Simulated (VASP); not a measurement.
A 71-atom supercell of AlN (wurtzite) holds Si on the Al site with a neighbouring N vacancy in charge state -1. It is relaxed twice with PBE, with the total moment held at 1 and at 3 μB, and the energies are then computed with HSE06 at these fixed geometries. All values below come from HSE06 screened hybrid, VASP's PBE PAW potentials (set 64) (plane waves; VASP). Run with PREC = Normal, LREAL = Auto, ISYM = 0, NELECT = 285.0, EDIFF = 1E-5, 400 eV cut-off, 1×1×1 Γ-centred mesh, Gaussian smearing of 0.050 eV, potentials Al N Si.

The cell is charged, with a uniform compensating background. The supercell is sampled at Γ alone, which is coarse: total energies, pressure and levels can be off, energies of defects by several tenths of an eV.

Problem. Which spin state lies lower, and by how much?

Solution. The state with 1 μB lies lower, by 0.42 eV.

The cell is a supercell with a defect, built from AlN (wurtzite). The cell's shape comes from a PBE relaxation.
